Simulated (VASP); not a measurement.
A convergence study with VASP on BeO (wurtzite): a few settings are varied, all else stays as given below, so the limit is that of these other settings.

```yaml
crystal:
  lattice:
    - [1.35000, -2.33827, 0.00000]
    - [1.35000, 2.33827, 0.00000]
    - [0.00000, 0.00000, 4.38000]
  atoms:
    - { symbol: Be, position: [0.66667, 0.33333, 0.50000] }
    - { symbol: Be, position: [0.33333, 0.66667, 0.00000] }
    - { symbol: O, position: [0.66667, 0.33333, 0.87800] }
    - { symbol: O, position: [0.33333, 0.66667, 0.37800] }
```

Level of theory: PBE GGA, VASP's PBE PAW potentials (set 64) (plane waves; VASP). The last row used: 700 eV cut-off, 16×16×10 Γ-centred mesh, second-order Methfessel-Paxton smearing of 0.40 eV, potentials Be O.

| setting | E (eV/atom) | pressure (GPa) | largest force (eV/Å) | irreducible k-points |
|---|---|---|---|---|
| ISMEAR = -1, SIGMA = 0.01, 5×5×3 mesh | -7.1175 | 3.07 | 0.003 | 10 |
| ISMEAR = -1, SIGMA = 0.2, 5×5×3 mesh | -7.1175 | 3.07 | 0.003 | 10 |
| ISMEAR = 0, SIGMA = 0.01, 5×5×3 mesh | -7.1175 | 3.07 | 0.003 | 10 |
| ISMEAR = 0, SIGMA = 0.2, 5×5×3 mesh | -7.1175 | 3.07 | 0.003 | 10 |
| ISMEAR = 1, SIGMA = 0.01, 5×5×3 mesh | -7.1175 | 3.07 | 0.003 | 10 |
| ISMEAR = 1, SIGMA = 0.2, 5×5×3 mesh | -7.1175 | 3.07 | 0.001 | 10 |
| ISMEAR = 2, SIGMA = 0.01, 5×5×3 mesh | -7.1175 | 3.07 | 0.003 | 10 |
| ISMEAR = 2, SIGMA = 0.2, 5×5×3 mesh | -7.1175 | 3.07 | 0.000 | 10 |
| ISMEAR = -1, SIGMA = 0.05, 10×10×6 mesh | -7.1181 | 3.06 | 0.005 | 56 |
| ISMEAR = -1, SIGMA = 0.2, 10×10×6 mesh | -7.1181 | 3.06 | 0.005 | 56 |
| ISMEAR = 0, SIGMA = 0.05, 10×10×6 mesh | -7.1181 | 3.06 | 0.005 | 56 |
| ISMEAR = 0, SIGMA = 0.2, 10×10×6 mesh | -7.1181 | 3.06 | 0.005 | 56 |
| ISMEAR = 1, SIGMA = 0.05, 10×10×6 mesh | -7.1181 | 3.06 | 0.005 | 56 |
| ISMEAR = 1, SIGMA = 0.2, 10×10×6 mesh | -7.1181 | 3.06 | 0.002 | 56 |
| ISMEAR = 2, SIGMA = 0.05, 10×10×6 mesh | -7.1181 | 3.06 | 0.005 | 56 |
| ISMEAR = 2, SIGMA = 0.2, 10×10×6 mesh | -7.1181 | 3.06 | 0.001 | 56 |
| ISMEAR = -1, SIGMA = 0.05, 16×16×10 mesh | -7.1181 | 3.06 | 0.005 | 180 |
| ISMEAR = -1, SIGMA = 0.4, 16×16×10 mesh | -7.1181 | 3.06 | 0.005 | 180 |
| ISMEAR = 0, SIGMA = 0.05, 16×16×10 mesh | -7.1181 | 3.06 | 0.005 | 180 |
| ISMEAR = 0, SIGMA = 0.4, 16×16×10 mesh | -7.1181 | 3.06 | 0.005 | 180 |
| ISMEAR = 1, SIGMA = 0.05, 16×16×10 mesh | -7.1181 | 3.06 | 0.005 | 180 |
| ISMEAR = 1, SIGMA = 0.4, 16×16×10 mesh | -7.1180 | 3.02 | 0.002 | 180 |
| ISMEAR = 2, SIGMA = 0.05, 16×16×10 mesh | -7.1181 | 3.06 | 0.005 | 180 |
| ISMEAR = 2, SIGMA = 0.4, 16×16×10 mesh | -7.1180 | 3.05 | 0.002 | 180 |

BeO is a wide-gap insulator, so smearing should change nothing here. The small shifts in force and pressure under Methfessel-Paxton smearing (ISMEAR = 1 and 2) at large SIGMA are artefacts of the smearing.

Left out are rungs that failed or repeat a setting and relaxations that didn't move; long series are thinned to 24 rows.

The compound is BeO in the wurtzite structure. The cell was not relaxed at this level.
